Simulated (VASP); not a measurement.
Input of a VASP 6.6.1 run:

INCAR

```
SYSTEM = Nb4H2S8N
ALGO     = Fast           ! electronic algorithm
EDIFF    = 1E-7           ! SCF threshold, eV
ENCUT    = 520            ! plane-wave cutoff, eV
GGA      = PE             ! functional
ISIF     = 2              ! what is computed and relaxed
ISMEAR   = -1             ! smearing method
LASPH    = .True.         ! aspherical terms in the spheres
LCHARG   = .True.         ! write CHGCAR
LELF     = .True.         ! ELF
LREAL    = Auto         
LVHAR    = .True.       
LWAVE    = .False.        ! write WAVECAR
NBANDS   = 66             ! bands
NELM     = 100            ! most SCF steps
PREC     = Accurate       ! precision mode
SIGMA    = 0.15           ! smearing width, eV
```

KPOINTS

```
k-points
0
Gamma
  2 2 1
  0 0 0
```

The input POSCAR:

```
Nb4H2S8N
1.0
    6.7000000000      0.0000000000      0.0000000000
   -3.3500000000      5.8023700000      0.0000000000
    0.0000000000      0.0000000000     14.1500000000
Nb S N H
4 8 1 2
Direct
   -0.0070636070     -0.0369331842      0.1790812721
   -0.0124094519      0.4743751260      0.1952296820
    0.5005047417     -0.0213188749      0.1807561837
    0.4952490641      0.4668264864      0.1798233216
    0.3210232890      0.1467331452      0.2877243816
    0.3486761840      0.1534717710      0.0691943463
    0.4102354770      0.6907694614      0.2905653710
    0.3163538216      0.6336031656      0.0668621908
    0.8310185666      0.1137983272      0.2886784452
    0.8111616983      0.1034577250      0.0772720848
    0.8006163359      0.6340684927      0.2780565371
    0.7973648006      0.6182818400      0.0678091873
    0.1247624205      0.5727487216      0.3509469965
    0.1410601207      0.7102097936      0.3979293286
    0.0879396642      0.3985957462      0.3900918728
```

Potentials or basis: VASP PAW PBE potentials, release 64 (Nb_sv, S, N, H).

Launch:

```sh
$ cat potpaw_PBE.64/Nb_sv/POTCAR potpaw_PBE.64/S/POTCAR potpaw_PBE.64/N/POTCAR potpaw_PBE.64/H/POTCAR > POTCAR
$ mpirun -np 1 vasp_std > vasp.out
```

(1) Estimate the largest force.

(2) Predict the band gap on the k mesh.

## Answers

(1) 3.827 eV/Å.

(2) none (metal or under the smearing width).

Caveat: the k mesh is coarse (spacing up to 0.54 Å⁻¹), so the values aren't converged.

Run time: the PBE single point behind this (15 atoms in its input) took 10 min of wall time on one MPI rank of Intel Xeon Platinum 8488C (Sapphire Rapids). The host was shared with other jobs, which can slow a run.
